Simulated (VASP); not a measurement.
Level of theory: PBEsol GGA, VASP's PBE PAW potentials (set 64) (plane waves; VASP).

Input for VASP

**INCAR**
```
! general
SYSTEM=SiC
PREC  =Accurate
ENCUT =520
LREAL =F
LASPH =T
ICHARG=11

! electronic loop
EDIFF =1E-7
NELM  =100
ALGO  =Normal

! smearing
ISMEAR=0
SIGMA =0.05

! functional
GGA   =PS

! output
LWAVE =F
LCHARG=F
LORBIT=11
```

File KPOINTS:
```
k-points along high-symmetry lines
15
Line-mode
Reciprocal
  0.000000   0.000000   0.000000 ! GAMMA
 -0.500000  -0.500000   0.000000 ! X

 -0.500000  -0.500000   0.000000 ! X
 -0.375000  -0.375000   0.250000 ! U

 -0.375000  -0.000000   0.375000 ! K
  0.000000   0.000000   0.000000 ! GAMMA

  0.000000   0.000000   0.000000 ! GAMMA
 -0.000000  -0.000000   0.500000 ! L

 -0.000000  -0.000000   0.500000 ! L
 -0.500000  -0.250000   0.250000 ! W

 -0.500000  -0.250000   0.250000 ! W
 -0.500000  -0.500000   0.000000 ! X
```

### POSCAR
```
SiC
1
    0.0000000000     2.1800000000     2.1800000000
    2.1800000000     0.0000000000     2.1800000000
    2.1800000000     2.1800000000     0.0000000000
Si C
1 1
Direct
  0.0000000000   0.0000000000   0.0000000000
  0.2500000000   0.2500000000   0.2500000000
```

POTCAR, in this order: Si C (PBE.64 set). Program: vasp_std. Read from the step before: CHGCAR.

Output of the run:

File OUTCAR:
```
 ion  position               nearest neighbor table
   1  0.000  0.000  0.000-   2 1.89   2 1.89   2 1.89   2 1.89
   2  0.250  0.250  0.250-   1 1.89   1 1.89   1 1.89   1 1.89
  LATTYP: Found a face centered cubic cell.
 ALAT       =     4.3600000000
 Subroutine PRICEL returns:
 Original cell was already a primitive cell.
 Subroutine GETGRP returns: Found 24 space group operations
The static configuration has the point symmetry T_d .
The dynamic configuration has the point symmetry T_d .
 Subroutine INISYM returns: Found 24 space group operations
   k-points           NKPTS =     90   k-points in BZ     NKDIM =     90   number of bands    NBANDS=      8
   number of dos      NEDOS =    301   number of ions     NIONS =      2
   total plane-waves  NPLWV =  13824
   dimension x,y,z NGX =    24 NGY =   24 NGZ =   24
   dimension x,y,z NGXF=    48 NGYF=   48 NGZF=   48
   ions per type =               1   1
   PREC   = accura    normal or accurate (medium, high low for compatibility)
   ISTART =      0    job   : 0-new  1-cont  2-samecut
   ICHARG =     11    charge: 1-file 2-atom 10-const
   ISPIN  =      1    spin polarized calculation?
   LNONCOLLINEAR =      F non collinear calculations
   LSORBIT =      F    spin-orbit coupling
   INIWAV =      1    electr: 0-lowe 1-rand  2-diag
   ENCUT  =  520.0 eV  38.22 Ry    6.18 a.u.   5.73  5.73  5.73*2*pi/ulx,y,z
...
```

File OSZICAR:
```
       N       E                     dE             d eps       ncg     rms          rms(c)
DAV:   1     0.568347215202E+01    0.56835E+01   -0.41149E+03  1504   0.829E+02
DAV:   2    -0.140360703797E+02   -0.19720E+02   -0.18578E+02  2152   0.991E+01
DAV:   3    -0.143277464699E+02   -0.29168E+00   -0.29168E+00  1608   0.151E+01
DAV:   4    -0.143286334259E+02   -0.88696E-03   -0.88696E-03  2416   0.896E-01
DAV:   5    -0.143286339397E+02   -0.51373E-06   -0.51373E-06  1664   0.141E-02
DAV:   6    -0.143286339439E+02   -0.42382E-08   -0.42381E-08  2320   0.826E-04
   1 F= -.14328634E+02 E0= -.14328634E+02  d E =-.203014E-14
```

OUTCAR:
```
 val. band max:        8.0410026587   @ k =   0.0000   0.0000   0.0000

 cond. band min:       9.2761781823   @ k =  -0.5000  -0.5000   0.0000



 k-point     1 :       0.0000    0.0000    0.0000
  band No.  band energies     occupation
      1      -7.3723      2.00000
      2       8.0410      2.00000
      3       8.0410      2.00000
      4       8.0410      2.00000
      5      14.2123      0.00000
      6      15.2741      0.00000
      7      15.2741      0.00000
      8      15.2741      0.00000

 k-point     2 :      -0.0357   -0.0357    0.0000
  band No.  band energies     occupation
      1      -7.3389      2.00000
      2       7.9333      2.00000
      3       7.9733      2.00000
      4       7.9733      2.00000
      5      14.3078      0.00000
      6      15.1849      0.00000
      7      15.3717      0.00000
      8      15.3717      0.00000

 k-point     3 :      -0.0714   -0.0714    0.0000
  band No.  band energies     occupation
      1      -7.2387      2.00000
      2       7.6324      2.00000
      3       7.7829      2.00000
      4       7.7829      2.00000
      5      14.5120      0.00000
      6      14.9813      0.00000
      7      15.6509      0.00000
      8      15.6509      0.00000

 k-point     4 :      -0.1071   -0.1071    0.0000
  band No.  band energies     occupation
      1      -7.0725      2.00000
      2       7.1875      2.00000
      3       7.5009      2.00000
      4       7.5009      2.00000
      5      14.3564      0.00000
      6      15.0730      0.00000
      7      16.0782      0.00000
      8      16.0782      0.00000

 k-point     5 :      -0.1429   -0.1429    0.0000
  band No.  band energies     occupation
      1      -6.8408      2.00000
      2       6.6457      2.00000
      3       7.1632      2.00000
      4       7.1632      2.00000
      5      13.8690      0.00000
      6      15.3056      0.00000
      7      16.6140      0.00000
      8      16.6140      0.00000
...
```

The k-points lie along lines and don't sample the Brillouin zone evenly, so the total energy of this step has no physical meaning. With the density held fixed, VASP's forces and stress aren't correct either.

The compound is SiC in the zinc blende structure. The cell was not relaxed at this level.
